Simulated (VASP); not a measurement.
# 1T-SnS2 monolayer and its bilayer

What are the lattice, gap and band positions of 1T-SnS2 monolayer, and what does a second sheet change?

Calculated with VASP 6.6.1; r2SCAN with rVV10; plane waves and PAW (Sn, S).

### 1. The structure

The cell holds 3 atoms: 1 Sn and 2 S. Its edges and angles: a = 3.700 Å, b = 3.700 Å, c = 22.000 Å, α = 90.0°, β = 90.0°, γ = 120.0°. Vacuum lies along c.

### 2. Relaxing the monolayer

The sheet's cell relaxes in its plane with the atoms, while the vacuum is kept.

Contents of INCAR:

```
SYSTEM = SnS2
PREC = Normal
ENCUT = 350
EDIFF = 1E-06
NELM = 120
ISMEAR = 0
SIGMA = 0.03
LREAL = .FALSE.
ALGO = Normal
METAGGA = R2SCAN
LUSE_VDW = .TRUE.
IVDW_NL = 2
BPARAM = 11.95
CPARAM = 0.0093
LASPH = .TRUE.
NBANDS = 14
LORBIT = 11
LWAVE = .FALSE.
LCHARG = .FALSE.
KPAR = 4
IBRION = 2
NSW = 50
ISIF = 3
EDIFFG = -0.015
POTIM = 0.4
IDIPOL = 3
LDIPOL = .TRUE.
DIPOL = 0.5 0.5 0.5
LATTICE_CONSTRAINTS = .TRUE. .TRUE. .FALSE.
```

Contents of POSCAR:

```
SnS2
1.0
    3.7000000000      0.0000000000      0.0000000000
   -1.8500000000      3.2042939940      0.0000000000
    0.0000000000      0.0000000000     22.0000000000
Sn S
1 2
Direct
    0.0000000000      0.0000000000      0.5000000000
    0.3333333333      0.6666666667      0.4318181818
    0.6666666667      0.3333333333      0.5681818182
```

Contents of KPOINTS:

```
Automatic mesh
0
Gamma
9 9 1
0 0 0
```

The projector-augmented-wave data sets are Sn and S (PBE family, release 64).

Started as:

```console
$ mpirun -np 4 vasp_std
```

The program printed:

```text
[banner, memory and clock lines left out]
running    4 mpi-ranks, on    1 nodes
 distrk:  each k-point on    1 cores,    4 groups
 distr:  one band on    1 cores,    1 groups

 POSCAR found type information on POSCAR SnS
 POSCAR found :  2 types and       3 ions
|                                                                             |
|               ----> ADVICE to this user running VASP <----                  |
|                                                                             |
|     You have switched on vdW-DFT.                                           |
|     This routine was written and supplied by Jiri Klimes. We recommend      |
|     that you carefully read and cite the following publications:            |
|       J. Klimes, D.R. Bowler, A. Michelides                                 |
|          J. Phys.: Cond Matt. 22 022201 (2010)                              |
|       J. Klimes, D.R. Bowler, A. Michelides                                 |
|          Phys. Rev. B. 83, 195131 (2011)                                    |
|     and references therein.                                                 |
|                                                                             |

|                                                                             |
|               ----> ADVICE to this user running VASP <----                  |
|                                                                             |
|     You enforced a specific xc type in the INCAR file but a different       |
|     [... a line on the potential file left out ...]
|     I HOPE YOU KNOW WHAT YOU ARE DOING!                                     |
|                                                                             |

 LDA part: xc-table for (None), standard interpolation
 POSCAR, INCAR and KPOINTS ok, starting setup
 FFT: planning ... GRIDC
 FFT: planning ... GRID_SOFT
 FFT: planning ... GRID
 WAVECAR not read
 entering main loop
       N       E                     dE             d eps       ncg     rms          rms(c)
Total rVV10 correction in eV:      0.6500284    24.7213027
Total rVV10 correction in eV:      0.6500284    24.7213027
Total rVV10 correction in eV:      0.6500284    24.7213027
Total rVV10 correction in eV:      0.6500284    24.7213027
DAV:   1     0.736410128838E+02    0.73641E+02   -0.40362E+03   336   0.584E+02
DAV:   2    -0.310880928502E+02   -0.10473E+03   -0.97994E+02   566   0.138E+02
DAV:   3    -0.443843396307E+02   -0.13296E+02   -0.13072E+02   432   0.583E+01
DAV:   4    -0.447242866558E+02   -0.33995E+00   -0.33949E+00   420   0.118E+01
DAV:   5    -0.447325873158E+02   -0.83007E-02   -0.83001E-02   456   0.191E+00    0.790E+00
Total rVV10 correction in eV:      0.6593355    24.7216985
Total rVV10 correction in eV:      0.6593355    24.7216985
Total rVV10 correction in eV:      0.6593355    24.7216985
Total rVV10 correction in eV:      0.6593355    24.7216985
DAV:   6    -0.415366453864E+02    0.31959E+01   -0.11661E+00   456   0.700E+00    0.668E+00
Total rVV10 correction in eV:      0.6674261    24.7213009
Total rVV10 correction in eV:      0.6674261    24.7213009
Total rVV10 correction in eV:      0.6674261    24.7213009
Total rVV10 correction in eV:      0.6674261    24.7213009
DAV:   7    -0.415417578314E+02   -0.51124E-02   -0.33818E-01   450   0.332E+00    0.124E+00
Total rVV10 correction in eV:      0.6672827    24.7213483
Total rVV10 correction in eV:      0.6672827    24.7213483
Total rVV10 correction in eV:      0.6672827    24.7213483
Total rVV10 correction in eV:      0.6672827    24.7213483
DAV:   8    -0.415383356142E+02    0.34222E-02   -0.18106E-02   402   0.926E-01    0.866E-01
Total rVV10 correction in eV:      0.6689084    24.7212909
Total rVV10 correction in eV:      0.6689084    24.7212909
Total rVV10 correction in eV:      0.6689084    24.7212909
Total rVV10 correction in eV:      0.6689084    24.7212909
DAV:   9    -0.415395676919E+02   -0.12321E-02   -0.31062E-03   432   0.399E-01    0.115E-01
Total rVV10 correction in eV:      0.6690084    24.7212896
Total rVV10 correction in eV:      0.6690084    24.7212896
Total rVV10 correction in eV:      0.6690084    24.7212896
Total rVV10 correction in eV:      0.6690084    24.7212896
DAV:  10    -0.415396365445E+02   -0.68853E-04   -0.12638E-04   426   0.850E-02    0.807E-02
Total rVV10 correction in eV:      0.6694222    24.7212888
Total rVV10 correction in eV:      0.6694222    24.7212888
Total rVV10 correction in eV:      0.6694222    24.7212888
Total rVV10 correction in eV:      0.6694222    24.7212888
DAV:  11    -0.415398379141E+02   -0.20137E-03   -0.16460E-04   396   0.900E-02    0.349E-02
Total rVV10 correction in eV:      0.6694752    24.7212889
Total rVV10 correction in eV:      0.6694752    24.7212889
Total rVV10 correction in eV:      0.6694752    24.7212889
Total rVV10 correction in eV:      0.6694752    24.7212889
DAV:  12    -0.415398493172E+02   -0.11403E-04   -0.78341E-06   456   0.251E-02    0.213E-02
Total rVV10 correction in eV:      0.6695636    24.7212897
Total rVV10 correction in eV:      0.6695636    24.7212897
Total rVV10 correction in eV:      0.6695636    24.7212897
Total rVV10 correction in eV:      0.6695636    24.7212897
DAV:  13    -0.415399105291E+02   -0.61212E-04   -0.94427E-06   426   0.201E-02    0.134E-02
Total rVV10 correction in eV:      0.6695793    24.7212900
Total rVV10 correction in eV:      0.6695793    24.7212900
Total rVV10 correction in eV:      0.6695793    24.7212900
Total rVV10 correction in eV:      0.6695793    24.7212900
DAV:  14    -0.415399265645E+02   -0.16035E-04   -0.12015E-06   406   0.906E-03    0.316E-03
Total rVV10 correction in eV:      0.6695852    24.7212905
Total rVV10 correction in eV:      0.6695852    24.7212905
Total rVV10 correction in eV:      0.6695852    24.7212905
Total rVV10 correction in eV:      0.6695852    24.7212905
DAV:  15    -0.415399510124E+02   -0.24448E-04   -0.11910E-06   382   0.702E-03    0.426E-03
Total rVV10 correction in eV:      0.6695933    24.7212949
Total rVV10 correction in eV:      0.6695933    24.7212949
Total rVV10 correction in eV:      0.6695933    24.7212949
Total rVV10 correction in eV:      0.6695933    24.7212949
DAV:  16    -0.415399882759E+02   -0.37263E-04   -0.61695E-06   420   0.121E-02    0.367E-03
Total rVV10 correction in eV:      0.6695837    24.7212974
Total rVV10 correction in eV:      0.6695837    24.7212974
Total rVV10 correction in eV:      0.6695837    24.7212974
Total rVV10 correction in eV:      0.6695837    24.7212974
DAV:  17    -0.415399916565E+02   -0.33806E-05   -0.28193E-07   378   0.425E-03    0.271E-03
Total rVV10 correction in eV:      0.6695757    24.7213020
[...]
Total rVV10 correction in eV:      0.6613724    24.7216972
Total rVV10 correction in eV:      0.6613724    24.7216972
DAV:   2    -0.415870876597E+02    0.33006E-01   -0.21161E-01   390   0.340E+00    0.122E+00
Total rVV10 correction in eV:      0.6596957    24.7216160
Total rVV10 correction in eV:      0.6596957    24.7216160
Total rVV10 correction in eV:      0.6596957    24.7216160
Total rVV10 correction in eV:      0.6596957    24.7216160
DAV:   3    -0.415790525971E+02    0.80351E-02   -0.23434E-02   414   0.844E-01    0.616E-01
Total rVV10 correction in eV:      0.6585422    24.7215212
Total rVV10 correction in eV:      0.6585422    24.7215212
Total rVV10 correction in eV:      0.6585422    24.7215212
Total rVV10 correction in eV:      0.6585422    24.7215212
DAV:   4    -0.415762845805E+02    0.27680E-02   -0.43022E-03   414   0.421E-01    0.129E-01
Total rVV10 correction in eV:      0.6581427    24.7214970
Total rVV10 correction in eV:      0.6581427    24.7214970
Total rVV10 correction in eV:      0.6581427    24.7214970
Total rVV10 correction in eV:      0.6581427    24.7214970
DAV:   5    -0.415760824834E+02    0.20210E-03   -0.38431E-04   502   0.135E-01    0.131E-01
Total rVV10 correction in eV:      0.6578324    24.7214662
Total rVV10 correction in eV:      0.6578324    24.7214662
Total rVV10 correction in eV:      0.6578324    24.7214662
Total rVV10 correction in eV:      0.6578324    24.7214662
DAV:   6    -0.415760552733E+02    0.27210E-04   -0.16079E-04   414   0.908E-02    0.630E-02
Total rVV10 correction in eV:      0.6578333    24.7214618
Total rVV10 correction in eV:      0.6578333    24.7214618
Total rVV10 correction in eV:      0.6578333    24.7214618
Total rVV10 correction in eV:      0.6578333    24.7214618
DAV:   7    -0.415760575323E+02   -0.22590E-05   -0.10781E-05   420   0.287E-02    0.143E-02
Total rVV10 correction in eV:      0.6578500    24.7214445
Total rVV10 correction in eV:      0.6578500    24.7214445
Total rVV10 correction in eV:      0.6578500    24.7214445
Total rVV10 correction in eV:      0.6578500    24.7214445
DAV:   8    -0.415760712073E+02   -0.13675E-04   -0.60634E-06   390   0.167E-02    0.804E-03
Total rVV10 correction in eV:      0.6578566    24.7214264
Total rVV10 correction in eV:      0.6578566    24.7214264
Total rVV10 correction in eV:      0.6578566    24.7214264
Total rVV10 correction in eV:      0.6578566    24.7214264
DAV:   9    -0.415760848271E+02   -0.13620E-04   -0.11021E-06   326   0.851E-03    0.222E-03
Total rVV10 correction in eV:      0.6578774    24.7214018
Total rVV10 correction in eV:      0.6578774    24.7214018
Total rVV10 correction in eV:      0.6578774    24.7214018
Total rVV10 correction in eV:      0.6578774    24.7214018
DAV:  10    -0.415761027473E+02   -0.17920E-04   -0.10076E-06   374   0.716E-03    0.221E-03
Total rVV10 correction in eV:      0.6579042    24.7213717
Total rVV10 correction in eV:      0.6579042    24.7213717
Total rVV10 correction in eV:      0.6579042    24.7213717
Total rVV10 correction in eV:      0.6579042    24.7213717
DAV:  11    -0.415761255901E+02   -0.22843E-04   -0.12285E-06   418   0.856E-03    0.144E-03
Total rVV10 correction in eV:      0.6579309    24.7213360
Total rVV10 correction in eV:      0.6579309    24.7213360
Total rVV10 correction in eV:      0.6579309    24.7213360
Total rVV10 correction in eV:      0.6579309    24.7213360
DAV:  12    -0.415761543121E+02   -0.28722E-04   -0.19702E-06   414   0.833E-03    0.617E-04
Total rVV10 correction in eV:      0.6579371    24.7213179
Total rVV10 correction in eV:      0.6579371    24.7213179
Total rVV10 correction in eV:      0.6579371    24.7213179
Total rVV10 correction in eV:      0.6579371    24.7213179
DAV:  13    -0.415761657712E+02   -0.11459E-04   -0.81739E-07   390   0.589E-03    0.468E-04
Total rVV10 correction in eV:      0.6579342    24.7213096
Total rVV10 correction in eV:      0.6579342    24.7213096
Total rVV10 correction in eV:      0.6579342    24.7213096
Total rVV10 correction in eV:      0.6579342    24.7213096
DAV:  14    -0.415761690558E+02   -0.32846E-05   -0.23904E-07   356   0.327E-03    0.224E-04
Total rVV10 correction in eV:      0.6579326    24.7213075
Total rVV10 correction in eV:      0.6579326    24.7213075
Total rVV10 correction in eV:      0.6579326    24.7213075
Total rVV10 correction in eV:      0.6579326    24.7213075
DAV:  15    -0.415761692400E+02   -0.18418E-06   -0.71512E-08   330   0.180E-03
Total rVV10 correction in eV:      0.6579310    24.7213082
Total rVV10 correction in eV:      0.6579310    24.7213082
Total rVV10 correction in eV:      0.6579310    24.7213082
Total rVV10 correction in eV:      0.6579310    24.7213082
Total rVV10 correction in eV:      0.6579313    24.7213074
Total rVV10 correction in eV:      0.6579313    24.7213074
Total rVV10 correction in eV:      0.6579313    24.7213074
Total rVV10 correction in eV:      0.6579313    24.7213074
   2 F= -.41576169E+02 E0= -.41576169E+02  d E =-.361759E-01
[...]
3 F= -.41578149E+02 E0= -.41578149E+02  d E =-.381560E-01
[...]
4 F= -.41579559E+02 E0= -.41579559E+02  d E =-.141011E-02
 trial-energy change:   -0.001410  1 .order   -0.001408   -0.001686   -0.001130
 step:   2.9209(harm=  2.9209)  dis= 0.01582  next Energy=   -41.580704 (dE=-0.255E-02)
 bond charge predicted
       N       E                     dE             d eps       ncg     rms          rms(c)
Total rVV10 correction in eV:      0.6609658    24.7213321
Total rVV10 correction in eV:      0.6609658    24.7213321
Total rVV10 correction in eV:      0.6609658    24.7213321
Total rVV10 correction in eV:      0.6609658    24.7213321
DAV:   1    -0.415798868096E+02   -0.32743E-03   -0.24475E-01   396   0.276E+00    0.326E-01
Total rVV10 correction in eV:      0.6615717    24.7214079
Total rVV10 correction in eV:      0.6615717    24.7214079
Total rVV10 correction in eV:      0.6615717    24.7214079
Total rVV10 correction in eV:      0.6615717    24.7214079
DAV:   2    -0.415808979233E+02   -0.10111E-02   -0.12823E-02   402   0.763E-01    0.165E-01
Total rVV10 correction in eV:      0.6617134    24.7213688
Total rVV10 correction in eV:      0.6617134    24.7213688
Total rVV10 correction in eV:      0.6617134    24.7213688
Total rVV10 correction in eV:      0.6617134    24.7213688
DAV:   3    -0.415808108555E+02    0.87068E-04   -0.44314E-04   390   0.153E-01    0.131E-01
Total rVV10 correction in eV:      0.6618867    24.7213532
Total rVV10 correction in eV:      0.6618867    24.7213532
Total rVV10 correction in eV:      0.6618867    24.7213532
Total rVV10 correction in eV:      0.6618867    24.7213532
DAV:   4    -0.415807420170E+02    0.68839E-04   -0.15347E-04   384   0.776E-02    0.431E-02
Total rVV10 correction in eV:      0.6620008    24.7213518
Total rVV10 correction in eV:      0.6620008    24.7213518
Total rVV10 correction in eV:      0.6620008    24.7213518
Total rVV10 correction in eV:      0.6620008    24.7213518
DAV:   5    -0.415807415613E+02    0.45569E-06   -0.55252E-05   372   0.479E-02    0.294E-02
Total rVV10 correction in eV:      0.6620206    24.7213552
Total rVV10 correction in eV:      0.6620206    24.7213552
Total rVV10 correction in eV:      0.6620206    24.7213552
Total rVV10 correction in eV:      0.6620206    24.7213552
DAV:   6    -0.415807407518E+02    0.80948E-06   -0.43865E-06   402   0.163E-02
Total rVV10 correction in eV:      0.6620230    24.7213128
Total rVV10 correction in eV:      0.6620230    24.7213128
Total rVV10 correction in eV:      0.6620230    24.7213128
Total rVV10 correction in eV:      0.6620230    24.7213128
Total rVV10 correction in eV:      0.6620347    24.7213577
Total rVV10 correction in eV:      0.6620347    24.7213577
Total rVV10 correction in eV:      0.6620347    24.7213577
Total rVV10 correction in eV:      0.6620347    24.7213577
   5 F= -.41580741E+02 E0= -.41580741E+02  d E =-.259139E-02
 curvature:  -1.49 expect dE=-0.141E-04 dE for cont linesearch -0.878E-06
 trial: gam=-0.02331 g(F)=  0.192E-06 g(S)=  0.925E-05 ort = 0.324E-04 (trialstep = 0.136E+01)
 search vector abs. value=  0.890E-05
 reached required accuracy - stopping structural energy minimisation
```

The job ended after 2.9 min (4 MPI ranks of Intel Xeon 6975P-C (Granite Rapids), shared host; peak memory 1.3 GiB; 11 min of CPU time).

The logs omit lines about the potential files and the build; timing stands in the text.

[end of part 1 of 8]

[Lines on the potential files, build, host, timing and source positions are cut from VASP's logs without a mark.]

[Logs are printed without paths, hosts, clocks, repeated set-up lines and the standing remarks that a program may print on its own settings, such as how far it seeks lower states.]

[Hosts, paths, dates, database ids (printed as entryN), source tags and the programs' standing remarks are cut or masked in the printed files.]

[Runs that stopped without an error message from VASP are left out.]

[In band tables of VASP the shares of atoms and orbitals are scaled to a sum of 1 inside the atoms' spheres.]
